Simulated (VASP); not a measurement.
# Na3SiSe4 (I-43m) in VASP: single point with PBE

Aim: the single point of Na3SiSe4 with PBE.

Program: VASP 6.6.1. These are calculated values, not measurements. Logs are shortened: lines on timing, memory, paths and dates and some standing lists are left out, and cuts for length are marked.

### Step 1. The cell of the first run

The structure is cubic, space group I-43m (No. 217). Conventional cell: a = 7.394 Å, b = 7.394 Å, c = 7.394 Å, α = 90.00°, β = 90.00°, γ = 90.00°. Si (site symmetry -43m) has 4 Se at 2.44 Å within 3.2 Å. Within 3.2 Å of Se (site symmetry 3m) lie 1 Si at 2.44 Å and 3 Na at 3.03 Å. Within 4.0 Å of Na (site symmetry -42m) lie 8 Se at 3.03 to 3.53 Å and 2 Si at 3.70 Å and 4 Na at 3.70 Å.

### Step 2. Single point, PBE

File INCAR:

```
ALGO = Normal
EDIFF = 1E-6
ENCUT = 500
GGA = PE
GGA_COMPAT = F
ISIF = 2
ISMEAR = -1
LASPH = T
LCHARG = F
LREAL = F
LWAVE = F
NBANDS = 34
NELM = 120
PREC = Accurate
SIGMA = 0.1
```

File KPOINTS:

```
k-points
0
Gamma
  4 4 4
```

File POSCAR:

```
Na3SiSe4
1.0
   -3.6970860000      3.6970860000      3.6970860000
    3.6970860000     -3.6970860000      3.6970860000
    3.6970860000      3.6970860000     -3.6970860000
Si Se Na
1 4 3
Direct
    0.0000000000      0.0000000000      0.0000000000
    0.3804000000      0.3804000000      0.3804000000
    0.6196000000      0.0000000000      0.0000000000
    0.0000000000      0.0000000000      0.6196000000
    0.0000000000      0.6196000000      0.0000000000
    0.0000000000      0.5000000000      0.5000000000
    0.5000000000      0.0000000000      0.5000000000
    0.5000000000      0.5000000000      0.0000000000
```

Potentials or basis: VASP PAW PBE potentials, release 64 (Si, Se, Na_pv).

Launch:

```sh
$ cat potpaw_PBE.64/Si/POTCAR potpaw_PBE.64/Se/POTCAR potpaw_PBE.64/Na_pv/POTCAR > POTCAR
$ mpirun -np 1 vasp_std > vasp.out
```

OUTCAR:

```text
EDIFF = 1E-6
   ENCUT = 500
   GGA = PE
   ISIF = 2
   ISMEAR = -1
   LASPH = T
   LREAL = F
   NELM = 120
   PREC = Accurate

 ion  position               nearest neighbor table
   1  0.000  0.000  0.000-   2 2.44   3 2.44   4 2.44   5 2.44
   2  0.380  0.380  0.380-   1 2.44
   3  0.620  0.000  0.000-   1 2.44
   4  0.000  0.000  0.620-   1 2.44
   5  0.000  0.620  0.000-   1 2.44
   6  0.000  0.500  0.500-
   7  0.500  0.000  0.500-
   8  0.500  0.500  0.000-

  LATTYP: Found a body centered cubic cell.
 ALAT       =     7.3941720000

  Lattice vectors:

 A1 = (  -3.6970860000,   3.6970860000,   3.6970860000)
 A2 = (   3.6970860000,  -3.6970860000,   3.6970860000)
 A3 = (   3.6970860000,   3.6970860000,  -3.6970860000)

Analysis of symmetry for initial positions (statically):
=====================================================================
 Subroutine PRICEL returns:
 Original cell was already a primitive cell.

 Routine SETGRP: Setting up the symmetry group for a
 body centered cubic supercell.

 Subroutine GETGRP returns: Found 24 space group operations
 (whereof 24 operations were pure point group operations)
 out of a pool of 48 trial point group operations.

The static configuration has the point symmetry T_d .

Analysis of symmetry for dynamics (positions and initial velocities):
=====================================================================
 Subroutine PRICEL returns:
 Original cell was already a primitive cell.

 Routine SETGRP: Setting up the symmetry group for a
 body centered cubic supercell.

 Subroutine GETGRP returns: Found 24 space group operations
 (whereof 24 operations were pure point group operations)
 out of a pool of 48 trial point group operations.

The dynamic configuration has the point symmetry T_d .

 Subroutine INISYM returns: Found 24 space group operations
 (whereof 24 operations are pure point group operations),
 and found     1 'primitive' translations

----------------------------------------------------------------------------------------

                                     Primitive cell

  volume of cell :     202.1337

  direct lattice vectors                    reciprocal lattice vectors
    -3.697086000  3.697086000  3.697086000     0.000000000  0.135241647  0.135241647
     3.697086000 -3.697086000  3.697086000     0.135241647  0.000000000  0.135241647
     3.697086000  3.697086000 -3.697086000     0.135241647  0.135241647  0.000000000

  length of vectors
     6.403540792  6.403540792  6.403540792     0.191260571  0.191260571  0.191260571

  position of ions in fractional coordinates (direct lattice)
     0.000000000  0.000000000  0.000000000
     0.380400000  0.380400000  0.380400000
     0.619600000  0.000000000  0.000000000
     0.000000000  0.000000000  0.619600000
     0.000000000  0.619600000  0.000000000
     0.000000000  0.500000000  0.500000000
     0.500000000  0.000000000  0.500000000
     0.500000000  0.500000000  0.000000000

  ion indices of the primitive-cell ions
   primitive index   ion index
                 1           1
                 2           2
                 3           3
                 4           4
                 5           5
                 6           6
                 7           7
                 8           8

----------------------------------------------------------------------------------------

 KPOINTS: k-points

Automatic generation of k-mesh.
 Grid dimensions read from file:
 generate k-points for:    4    4    4

 Generating k-lattice:

  Cartesian coordinates                     Fractional coordinates (reciprocal lattice)
     0.000000000  0.033810412  0.033810412     0.250000000  0.000000000  0.000000000
     0.033810412  0.000000000  0.033810412     0.000000000  0.250000000  0.000000000
     0.033810412  0.033810412  0.000000000     0.000000000  0.000000000  0.250000000

  Length of vectors
     0.047815143  0.047815143  0.047815143

  Shift w.r.t. Gamma in fractional coordinates (k-lattice)
     0.000000000  0.000000000  0.000000000

 Subroutine IBZKPT returns following result:
 ===========================================

 Found      8 irreducible k-points:

 Following reciprocal coordinates:
            Coordinates               Weight
  0.000000  0.000000  0.000000      1.000000
  0.250000  0.000000  0.000000     12.000000
  0.500000  0.000000  0.000000      6.000000
  0.250000  0.250000  0.000000     24.000000
  0.250000  0.250000  0.250000      2.000000
 -0.250000  0.250000  0.250000      6.000000
  0.500000  0.500000  0.250000     12.000000
  0.500000  0.500000  0.500000      1.000000
   k-points           NKPTS =      8   k-points in BZ     NKDIM =      8   number of bands    NBANDS=     34
   number of dos      NEDOS =    301   number of ions     NIONS =      8
   total plane-waves  NPLWV = 110592
   dimension x,y,z NGX =    48 NGY =   48 NGZ =   48
   dimension x,y,z NGXF=    96 NGYF=   96 NGZF=   96
   ions per type =               1   4   3
   NGX,Y,Z   is equivalent  to a cutoff of  12.46, 12.46, 12.46 a.u.
   NGXF,Y,Z  is equivalent  to a cutoff of  24.92, 24.92, 24.92 a.u.
 SYSTEM =  unknown system
   PREC   = accura    normal or accurate (medium, high low for compatibility)
   ISTART =      0    job   : 0-new  1-cont  2-samecut
   ICHARG =      2    charge: 1-file 2-atom 10-const
   ISPIN  =      1    spin polarized calculation?
   LNONCOLLINEAR =      F non collinear calculations
   LSORBIT =      F    spin-orbit coupling
   LASPH  =      T    aspherical Exc in radial PAW
   ENCUT  =  500.0 eV  36.75 Ry    6.06 a.u.  11.68 11.68 11.68*2*pi/ulx,y,z
   NELM   =    120;   NELMIN=  2; NELMDL= -5     # of ELM steps
   EDIFF  = 0.1E-05   stopping-criterion for ELM
   LREAL  =      F    real-space projection
   EDIFFG = 0.1E-04   stopping-criterion for IOM
   NSW    =      0    number of steps for IOM
   IBRION =     -1    ionic relax: 0-MD 1-quasi-New 2-CG
   NFREE  =      0    steps in history (QN), initial steepest desc. (CG)
   ISIF   =      2    stress and relaxation
   ISYM   =      2    0-nonsym 1-usesym 2-fastsym
   POTIM  = 0.5000    time-step for ionic-motion
   TEBEG  =    0.0;   TEEND  =   0.0 temperature during run
   PSTRESS=    0.0 pullay stress
   NELECT =      49.0000    total number of electrons
   NUPDOWN=      -1.0000    fix difference up-down
   EMIN   =  10.00;   EMAX   =-10.00  energy-range for DOS
   EFERMI =   0.00;   METHOD = LEGACY
   ISMEAR =    -1;   SIGMA  =   0.10  broadening in eV -4-tet -1-fermi 0-gaus
   EFERMI_NEDOS =   21; number of points for ismear=-14 and -15
   IALGO  =     38    algorithm
   IMIX   =      4    mixing-type and parameters
     AMIX     =   0.40;   BMIX     =  1.00
     AMIX_MAG =   1.60;   BMIX_MAG =  1.00
  volume/ion in A,a.u.               =      25.27       170.51
  Fermi-wavevector in a.u.,A,eV,Ry     =   1.020769  1.928973 14.176843  1.041969
  Thomas-Fermi vector in A             =   2.154356
   LORBIT       =      0    0 simple, 1 ext, 2 COOP (PROOUT), +10 PAW based schemes
   GGA     = PE    functional components
   LHFCALC =     F    Hartree Fock is set to
   AEXX    =    0.0000 exact exchange contribution
   IVDW    =     0    specifies the selected vdW correction
   LEPSILON=     F    determine dielectric tensor
   LRPA    =     F    only Hartree local field effects (RPA)
 non-spin polarized calculation
  energy-cutoff  :      500.00
  volume of cell :      202.13
 maximum number of plane-waves:      5162
 NGX is ok and might be reduce to    48
   NGX = 23   NGY = 23   NGZ = 23

 number of electron      49.0000000 magnetization

 Free energy of the ion-electron system (eV)
  ---------------------------------------------------
  ext. energy  EPLUGINS =         0.00000000
  ---------------------------------------------------
  free energy    TOTEN  =       -29.46708340 eV

  energy without entropy =      -29.29396239  energy(sigma->0) =      -29.38052290

 E-fermi :   1.4045     XC(G=0):  -8.4431

 val. band max:        1.2879647840   @ k =   0.2500   0.0000   0.0000
 cond. band min:       1.4560710567   @ k =  -0.2500   0.2500   0.2500
 fundamental gap:      0.1681062727
 Fermi energy:         1.4045361035

 k-point     1 :       0.0000    0.0000    0.0000
  band No.  band energies     occupation
      1     -21.6173      2.00000
      2     -21.6173      2.00000
      3     -21.6173      2.00000
      4     -21.5969      2.00000
      5     -21.5969      2.00000
      6     -21.5969      2.00000
[... 26 lines left out ...]
     33       8.9134      0.00000
     34       8.9159      0.00000

 k-point     2 :       0.2500    0.0000    0.0000
  band No.  band energies     occupation
      1     -21.6175      2.00000
      2     -21.6145      2.00000
      3     -21.6143      2.00000
      4     -21.6001      2.00000
      5     -21.5998      2.00000
      6     -21.5968      2.00000
[... 26 lines left out ...]
     33       8.2150      0.00000
     34       8.5780      0.00000

 k-point     3 :       0.5000    0.0000    0.0000
  band No.  band energies     occupation
      1     -21.6176      2.00000
      2     -21.6077      2.00000
      3     -21.6073      2.00000
      4     -21.6071      2.00000
      5     -21.6068      2.00000
      6     -21.5967      2.00000
[... 26 lines left out ...]
     33       7.4041      0.00000
     34       8.3002      0.00000

 k-point     4 :       0.2500    0.2500    0.0000
  band No.  band energies     occupation
      1     -21.6147      2.00000
      2     -21.6145      2.00000
      3     -21.6073      2.00000
      4     -21.6071      2.00000
      5     -21.5999      2.00000
      6     -21.5997      2.00000
[... 26 lines left out ...]
     33       8.0559      0.00000
     34       8.2061      0.00000

 k-point     5 :       0.2500    0.2500    0.2500
  band No.  band energies     occupation
      1     -21.6076      2.00000
      2     -21.6076      2.00000
      3     -21.6076      2.00000
      4     -21.6067      2.00000
      5     -21.6067      2.00000
      6     -21.6067      2.00000
[... 26 lines left out ...]
     33       8.5763      0.00000
     34       8.5813      0.00000

 k-point     6 :      -0.2500    0.2500    0.2500
  band No.  band energies     occupation
      1     -21.6177      2.00000
      2     -21.6177      2.00000
      3     -21.6075      2.00000
      4     -21.6070      2.00000
      5     -21.5967      2.00000
      6     -21.5967      2.00000
[... 26 lines left out ...]
     33       8.0884      0.00000
     34       8.0891      0.00000

 k-point     7 :       0.5000    0.5000    0.2500
  band No.  band energies     occupation
      1     -21.6178      2.00000
      2     -21.6149      2.00000
      3     -21.6148      2.00000
      4     -21.5998      2.00000
      5     -21.5996      2.00000
      6     -21.5967      2.00000
[... 26 lines left out ...]
     33       7.4115      0.00000
     34       8.1242      0.00000

 k-point     8 :       0.5000    0.5000    0.5000
  band No.  band energies     occupation
      1     -21.6181      2.00000
      2     -21.6181      2.00000
      3     -21.6181      2.00000
      4     -21.5966      2.00000
      5     -21.5966      2.00000
      6     -21.5966      2.00000
[... 26 lines left out ...]
     33       8.0265      0.00000
     34       8.0265      0.00000

------------------------ aborting loop because EDIFF is reached ----------------------------------------

  FORCE on cell =-STRESS in cart. coord.  units (eV):
  Direction    XX          YY          ZZ          XY          YZ          ZX
  --------------------------------------------------------------------------------------
  -------------------------------------------------------------------------------------
  Total       -3.8589637     -3.8589637     -3.8589637      0.0000000     -0.0000000      0.0000000
  in kB      -30.5874041    -30.5874041    -30.5874041      0.0000000     -0.0000000      0.0000000
  external PRESSURE =     -30.5874041 kB  Pullay stress =       0.0000000 kB

 VOLUME and BASIS-vectors are now :
 -----------------------------------------------------------------------------
  energy-cutoff  :      500.00
  volume of cell :      202.13
      direct lattice vectors                 reciprocal lattice vectors
    -3.697086000  3.697086000  3.697086000     0.000000000  0.135241647  0.135241647
     3.697086000 -3.697086000  3.697086000     0.135241647  0.000000000  0.135241647
     3.697086000  3.697086000 -3.697086000     0.135241647  0.135241647  0.000000000

 POSITION                                       TOTAL-FORCE (eV/Angst)
 -----------------------------------------------------------------------------------
      0.00000      0.00000      0.00000         0.000000     -0.000000     -0.000000
      1.40637      1.40637      1.40637        -0.669694     -0.669694     -0.669694
     -2.29071      2.29071      2.29071        -0.669694      0.669694      0.669694
      2.29071      2.29071     -2.29071         0.669694      0.669694     -0.669694
      2.29071     -2.29071      2.29071         0.669694     -0.669694      0.669694
      3.69709      0.00000      0.00000         0.000000     -0.000000     -0.000000
      0.00000      3.69709      0.00000         0.000000     -0.000000     -0.000000
      0.00000      0.00000      3.69709         0.000000     -0.000000     -0.000000
 -----------------------------------------------------------------------------------
    total drift:                                0.000002      0.000002      0.000003

  FREE ENERGIE OF THE ION-ELECTRON SYSTEM (eV)
  ---------------------------------------------------
  free  energy   TOTEN  =       -29.4670833987 eV

  energy  without entropy=      -29.2939623925  energy(sigma->0) =      -29.38052290
```

It took 60 s on 1 thread of Intel Xeon 8481C, shared host; peak memory 0.34 GiB.

What came out:

```yaml
Free_energy: -29.4671 eV
Pressure: -3.1 GPa
Largest_force: 1.160 eV/Å
Band_gap_on_the_k_mesh: zero (an odd number of electrons rules out a gap without spin polarisation)
```

Forces on the atoms (eV/Å):
```
Si   0.000  0.000  0.000
Se  -0.670 -0.670 -0.670
Se  -0.670  0.670  0.670
Se   0.670  0.670 -0.670
Se   0.670 -0.670  0.670
Na   0.000  0.000  0.000
Na   0.000  0.000  0.000
Na   0.000  0.000  0.000
```

Caveat: the cell stands under tension; an odd number of electrons without spin polarisation forces a metal; a magnetic or distorted state may lie lower.

The gap in the log of VASP goes by the Fermi energy; the results here count the filled bands.